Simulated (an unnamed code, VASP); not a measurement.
# Si in two plane-wave programs, part 2 of 2

Wanted: the spread between two codes on one cell, functional and k mesh. The cell is taken from a series of runs on this material, whose earlier steps may have relaxed, scaled, displaced or heated it; both programs get it as it stands.

VASP 6.6.1 and the unnamed code.

So far. Step 2 (VASP: single point, HSE06): The run ends at a pressure of 0.05 GPa, with forces up to 0.0014 eV/Å.

### Step 3. The unnamed code: single point, HSE06

Level of this step: the unnamed code beside VASP: Kohn-Sham DFT, plane waves, HSE06 (unnamed code).

The unnamed code runs on its PAW soft_1 files.

The same cell, functional, mesh and smearing now go to the unnamed code.

input.yaml

```yaml
crystal:
  lattice:
    - [3.842009, 0.0, 0.0]
    - [-1.9210045, 3.3272773956, 0.0]
    - [0.0, 0.0, 9.4085028201]
  atoms:
    - { symbol: Si, position: [0.0, 0.0, 0.4999785823] }
    - { symbol: Si, position: [0.0, 0.0, 0.7500214177] }
    - { symbol: Si, position: [0.3333333333, 0.6666666667, 0.8333119156] }
    - { symbol: Si, position: [0.3333333333, 0.6666666667, 0.0833547511] }
    - { symbol: Si, position: [0.6666666667, 0.3333333333, 0.1666452489] }
    - { symbol: Si, position: [0.6666666667, 0.3333333333, 0.4166880844] }
kpoints:
  mp_grid: { grid: [6, 6, 2] }
scf:
  occupations: { method: fermi_dirac, width: 0.02 }
hamiltonian:
  xc: hse06
  pseudopotentials: { kind: paw, paw: { folder: soft_1 } }
basis:
  ecutwfc: 600
output:
  forces: true
  stress: true
```

Command:

```console
$ dft run input.yaml --threads 8 --pin off --max-ram 18432MiB --backend cpu --events-out ev --progress --plain --runs-dir out
```

Numbers of over 12 decimals in the logs are rounded to 6 here.

What it wrote:

```text
Warning: output.stress: scf.convergence.dr2_threshold = 1e-7 eV (the SCF's general default) is looser than the 6e-10 eV advised for a printed stress (1e-10 eV for each atom of the cell: 6). What an SCF threshold leaves in a stress goes as its square root, and in the free energy as the threshold itself, and one threshold admits the most on a small cell: [figures from the program's tests cut] Set scf.convergence.dr2_threshold to 6e-10 eV or tighter. The threshold is an SCF's pass mark: one that does not reach it within its budget of iterations ends unconverged, or closes short of it on a stop that the run arms, and scf.convergence.dr2_threshold's page says what that costs each kind of run
Warning: output.stress: scf.exx.energy_threshold = 1e-6 eV is looser than the 6e-8 eV advised for a stress under a hybrid functional (1e-8 eV for each atom of the cell: 6). Every SCF of the exchange loop can meet its threshold on dr2 while the loop round them stops early: no threshold on dr2 bounds what that leaves in the stress. Set scf.exx.energy_threshold to 6e-8 eV or tighter. The threshold is the loop's pass mark: a loop that does not reach it within its budget of cycles ends unconverged, and scf.exx.energy_threshold's page has the law
Engine: dft, aarch64-unknown-linux-gnu
Pseudopotentials: kind: paw
Pseudopotential: Si, paw, valence charge 4, recommended cutoff 420 eV (normal), soft_1/Si.paw
Functional definition: HSE06
  parameter a = 0.25
  parameter omega = 0.11/bohr
  exchange = pbe_x - a*pbe_x_sr(omega) + a*exact_x_sr(omega)
  correlation = pbe_c
Crystal: 6 atoms, lattice volume = 120.273 Å³
Basis set: ecut = 600 eV, 4075 PW (Γ), exchange–correlation on 64×64×160 points (8 copies of the dense FFT grid, shifted against one another)
Bands: 18, of which v1, the nominal top of the filled ones, is band 12 counted from 1 (11 counted from 0)
Symmetry: 36 space group operations
Space group: R-3m (ITA 166), of the structure as read, at distance tolerance 4.9e-5 Å
k-points: 14 of 72
Non-local potential: Si, projectors of the file, l = 0: 2, l = 1: 2, l = 2: 1
PAW form: soft (Blöchl's): semilocal exchange-correlation on the pseudo side does not see the compensation charge
PAW frozen core: Si, regenerated for the run's functional, and the local potential with it (the file was generated under x = pbe(κ = 0.804, μ = 0.219515), c = pbe(β = 0.066725))
PAW one-centre angular grid: Si, 110 points (default); XC on 64 Gauss nodes
Initial density: superposition of atomic densities (chi_scale 0.1, normalization cell)
Initial wavefunctions: pseudopotential atomic-orbital guess
Functional: x = pbe(κ = 0.804, μ = 0.219515), c = pbe(β = 0.066725), warm-up for x = pbe(κ = 0.804, μ = 0.219515) + 0.25 (exact − pbe) at short range (hse, ω = 0.207870 Å⁻¹), c = pbe(β = 0.066725); HSE06 as pw.x's `hse` composes it (authors' and Libxc's form: `xc: wpbeh`)
SCF iter   1: F=—  HF=-3815.308391 eV  |F-HF|=—  |Δ(HF+E_count)|=         —  Δρ=4.65e-2  dr2=2.35e0  ethr=1.00e-1  ⟨swp⟩=4.9  Hψ=952  notcnv=0
preconditioner: auto → none  [insulator: Δε(μ)=1.017 eV  Ē_g=8.085 eV  σ=0.020 eV  W_gap=1.00  n_scr=24 (ndim 8)  ℏωp=16.6 eV  f_vac=0.000  D(μ)=0.00/eV (n_scr^D=0)]
SCF iter   2: F=—  HF=-3814.863271 eV  |F-HF|=—  |Δ(HF+E_count)|=   4.45e-1  Δρ=2.10e-2  dr2=4.16e-1  ethr=9.77e-3  ⟨swp⟩=2.8  Hψ=526  notcnv=0  defer=1
iter 3 solved again at ethr=3.42e-6 eV; its pass at ethr=1.73e-3 eV (dr2=8.21e-4 eV) is discarded
SCF iter   3: F=—  HF=-3814.803219 eV  |F-HF|=—  |Δ(HF+E_count)|=   6.01e-2  Δρ=1.18e-3  dr2=9.78e-4  ethr=3.42e-6  ⟨swp⟩=5.4  Hψ=1635  notcnv=0  defer=9
SCF iter   4: F=-3814.803939 eV  HF=-3814.803898 eV  |F-HF|=4.10e-5  |Δ(HF+E_count)|=   6.79e-4  Δρ=2.19e-4  dr2=3.08e-5  ethr=3.42e-6  ⟨swp⟩=3.2  Hψ=526  notcnv=0  defer=8
SCF 1 stopped early in 4 iterations: F = -3814.803939 eV  dr2 = 3.08e-5
  greatest PAW one-centre occupation: 0.624 electrons in one spin orbital (limit 2), on the Si atom at site 5 (counted from 0), in its partial waves of l = 0
Initial density: handed on by an earlier stage of this run
Initial wavefunctions: those handed on with the density
Functional: x = pbe(κ = 0.804, μ = 0.219515) + 0.25 (exact − pbe) at short range (hse, ω = 0.207870 Å⁻¹), c = pbe(β = 0.066725); HSE06 as pw.x's `hse` composes it (authors' and Libxc's form: `xc: wpbeh`)
Exchange kernel: α = 0.2500, screened, ω = 0.2079 Å⁻¹, Wigner–Seitz truncation, v(0) = 1045.6592 eV·Å³, q-mesh 6×6×2, nearest image of the exchange supercell L = 18.82 Å, pair-density grid 24×24×48, without the augmentation charges, whose exchange is taken in its separable form by FFT convolution over the k-point mesh (sized by the pseudopotential files, 27×27×80 at the most), smooth part of the exact exchange by density-matrix convolution
Frozen-core exchange: fock
SCF iter   1: F=—  HF=-3817.740933 eV  |F-HF|=—  |Δ(HF+E_count)|=         —  Δρ=3.31e-3  dr2=1.00e-2  ethr=1.28e-6  ⟨swp⟩=8.5  Hψ=1436  notcnv=0
preconditioner: auto → none  [insulator: Δε(μ)=1.223 eV  Ē_g=9.146 eV  σ=0.020 eV  W_gap=1.00  n_scr=24 (ndim 8)  ℏωp=16.6 eV  f_vac=0.000  D(μ)=0.00/eV (n_scr^D=0)]
SCF iter   2: F=—  HF=-3817.736065 eV  |F-HF|=—  |Δ(HF+E_count)|=   4.87e-3  Δρ=7.88e-4  dr2=1.21e-3  ethr=1.28e-6  ⟨swp⟩=4.0  Hψ=774  notcnv=0
SCF iter   3: F=—  HF=-3817.745543 eV  |F-HF|=—  |Δ(HF+E_count)|=   9.48e-3  Δρ=4.77e-4  dr2=2.00e-4  ethr=1.16e-6  ⟨swp⟩=4.4  Hψ=888  notcnv=0
SCF iter   4: F=—  HF=-3817.745469 eV  |F-HF|=—  |Δ(HF+E_count)|=   7.44e-5  Δρ=4.27e-5  dr2=3.52e-5  ethr=7.70e-7  ⟨swp⟩=2.0  Hψ=420  notcnv=0
SCF iter   5: F=—  HF=-3817.745743 eV  |F-HF|=—  |Δ(HF+E_count)|=   2.74e-4  Δρ=8.50e-5  dr2=7.78e-6  ethr=4.74e-9  ⟨swp⟩=5.1  Hψ=978  notcnv=0
SCF iter   6: F=-3817.745740 eV  HF=-3817.745740 eV  |F-HF|=1.15e-9  |Δ(HF+E_count)|=   2.66e-6  Δρ=1.61e-6  dr2=7.88e-7  ethr=4.74e-9  ⟨swp⟩=3.0  Hψ=592  notcnv=0
SCF 2 stopped early in 6 iterations: F = -3817.745740 eV  dr2 = 7.88e-7
  Residual-converged pass: ⟨swp⟩=4.0  Hψ=651  notcnv=0  max |occ|·‖R‖ = 6.6e-6 eV (tolerance 6.7e-6 eV)  dr2=7.88e-7  dr2_onsite=1.72e-10  max |Δocc| = 7.8e-22
  greatest PAW one-centre occupation: 0.628 electrons in one spin orbital (limit 2), on the Si atom at site 5 (counted from 0), in its partial waves of l = 0
hybrid outer 1: dexx = +1.154e-2 eV, tail = 5.94e-6 eV
Exchange kernel: α = 0.2500, screened, ω = 0.2079 Å⁻¹, Wigner–Seitz truncation, v(0) = 1045.6592 eV·Å³, q-mesh 6×6×2, nearest image of the exchange supercell L = 18.82 Å, pair-density grid 24×24×48, without the augmentation charges, whose exchange is taken in its separable form by FFT convolution over the k-point mesh (sized by the pseudopotential files, 27×27×80 at the most), smooth part of the exact exchange by density-matrix convolution
Frozen-core exchange: fock
SCF iter   1: F=—  HF=-3817.745699 eV  |F-HF|=—  |Δ(HF+E_count)|=         —  Δρ=1.17e-5  dr2=1.48e-7  ethr=1.24e-7  ⟨swp⟩=5.6  Hψ=687  notcnv=0
preconditioner: auto → none  [insulator: Δε(μ)=1.273 eV  Ē_g=9.162 eV  σ=0.020 eV  W_gap=1.00  n_scr=24 (ndim 8)  ℏωp=16.6 eV  f_vac=0.000  D(μ)=0.00/eV (n_scr^D=0)]
SCF iter   2: F=—  HF=-3817.745699 eV  |F-HF|=—  |Δ(HF+E_count)|=   1.57e-7  Δρ=4.80e-6  dr2=2.12e-8  ethr=5.21e-10  ⟨swp⟩=4.4  Hψ=674  notcnv=0  defer=2
SCF iter   3: F=—  HF=-3817.745699 eV  |F-HF|=—  |Δ(HF+E_count)|=   2.96e-9  Δρ=1.59e-6  dr2=1.42e-9  ethr=6.82e-11  ⟨swp⟩=3.6  Hψ=542  notcnv=0  defer=2
SCF iter   4: F=-3817.745699 eV  HF=-3817.745699 eV  |F-HF|=3.05e-11  |Δ(HF+E_count)|=   9.44e-9  Δρ=3.11e-7  dr2=1.05e-10  ethr=3.05e-12  ⟨swp⟩=4.4  Hψ=834  notcnv=0  defer=4
SCF 3 converged in 4 iterations: F = -3817.745699 eV  dr2 = 1.05e-10
  Residual-converged pass: ⟨swp⟩=2.6  Hψ=437  notcnv=0  max |occ|·‖R‖ = 7.4e-7 eV (tolerance 7.7e-7 eV)  dr2=1.05e-10  dr2_onsite=4.15e-13  max |Δocc| = 1.4e-22
hybrid outer 2: dexx = +2.137e-7 eV, tail = 5.49e-10 eV, Δε = 3.96e-4 eV (about 4.85e-6 eV left of the loop's levels), ΔF = 7.98e-5 eV/Å (tail 2.16e-5)
hybrid SCF converged: 2 outer / 10 inner (+4 warm-up), last move |dexx| = 2.14e-7 eV, tail = 5.49e-10 eV
Stability not checked: this state was not tested for a lower state beside it, because the functional holds exact exchange (a hybrid, or Hartree-Fock), whose exchange loop this test does not read (fock_operator; see scf.lower_state_search)
Free energy (F): -3817.745699 eV
Frozen-core exchange: fock
Harris-Foulkes:  -3817.745699 eV  (|F-HF|=3.05e-11)
Internal energy: -3817.745699 eV  (E = F + TS)
E sigma→0 (E₀):  -3817.745699 eV
Fermi energy:    6.504978 eV
--- Per-component energies (eV) ---
  E_band       = 6.968491
  E_kinetic    = 244.384227
  E_local      = -145.144340  (includes V_loc(G=0)·N_el)
  E_nonlocal   = 134.010164
  E_hartree    = 44.891605
  E_xc         = -275.907442
  E_vxc        = -233.849197  (∫ρ·V_xc dr)
  E_exx        = -33.525396  (= α·E_x^exact, valence–valence)
  E_paw        = -3100.788103  (= ΣΔE_a)
  E_vpaw       = -15.164773  (= ΣTr[D̂ρ^β])
  E_aug_tail   = 0.000052  (compensation charges beyond the density's cutoff)
  E_ewald      = -685.311769
  E_core_change = -0.354698  (= ΣΔE_core)
  E_smearing   = -0.000000  (= −TS)
  E_closure    = 0.000000  (closes the sum)
  Σ components = -3817.745699   (vs F -3817.745699, Δ=0.00e0)
--- Forces (eV/Å), atoms counted from 1 ---
  atom   1  Si     0.00000000     0.00000000    -0.00138789
  atom   2  Si     0.00000000    -0.00000000     0.00138789
  atom   3  Si     0.00000000     0.00000000    -0.00138789
  atom   4  Si     0.00000000    -0.00000000     0.00138789
  atom   5  Si    -0.00000000     0.00000000    -0.00138789
  atom   6  Si     0.00000000    -0.00000000     0.00138789
  max |Σ_I F_I| component: 1.23e-17 eV/Å
--- Stress (GPa, compression-positive) ---
        0.470723      -0.000000       0.000000
       -0.000000       0.470723      -0.000000
        0.000000      -0.000000       0.177895
  P = ⅓ Tr σ = 0.3731 GPa (3.731 kbar)
--- Band table (eV; the first three rows and the last of 14) ---
  k-point 0: bands = [... 8 lower, 4.7810, 5.8680, 5.8680, 5.8787, 8.3357, 8.3357, 9.1828]
  k-point 1: bands = [... 8 lower, 5.3931, 5.3931, 5.3931, 5.3931, 8.0959, 8.9645, 8.9645]
  k-point 2: bands = [... 8 lower, 3.8899, 4.7213, 5.1699, 5.4275, 8.5435, 9.0973, 9.2971]
  k-point 13: bands = [... 8 lower, 1.5020, 2.8793, 2.8793, 2.8793, 9.9451, 9.9451, 9.9451]
  guard bands above this table: 3 of the run's 18 bands. The solve was not asked for them (output.publish_guard_bands: true or output.eigenvalues: true publishes all)
```

Together with a second run for the bands (not shown), it took 6 min on 8 threads of Arm Neoverse V1, shared host.

The column dr2 measures how far the density is from self-consistency, as an energy; F and HF (Harris–Foulkes) agree once it is small.

The run ends at a pressure of 0.37 GPa, with forces up to 0.0014 eV/Å.

### Step 4. Side by side

Known differences besides the potentials themselves: exact exchange at q = 0 is treated differently, which shows on coarse meshes; VASP keeps PBE cores, the unnamed code makes them for the functional; the cutoff is 600 eV in the unnamed code and 400 eV in VASP; VASP takes a coarser grid for exact exchange (PRECFOCK = Fast). Total energies have different zeros and are not compared.

The two programs side by side:

```tsv
quantity	unnamed code	VASP	difference
pressure (GPa)	0.37	0.05	+0.33
gap on the k mesh (eV)	1.273	1.284	-0.011
```

A gap on the mesh is an upper bound, since the band edges may lie between its points.

### Step 5. What came out

| Quantity | Value |
| --- | --- |
| difference in gap on the k mesh (single point, HSE06) | -0.011 eV |

In words: The difference in gap on the k mesh is -0.011 eV (single point, HSE06), within the 0.08 eV picked in this series as the mark of a large difference. How closely two codes agree says nothing of how well the functional describes the real material.

[Lines on the potential files, build, host, timing and source positions are cut from VASP's logs without a mark.]

[Logs are printed without paths, hosts, clocks, repeated set-up lines and the standing remarks that a program may print on its own settings, such as how far it seeks lower states.]

[Hosts, paths, dates, database ids (printed as entryN), source tags and the programs' standing remarks are cut or masked in the printed files.]

[VASP runs that did not converge can be left out without a line of their own.]
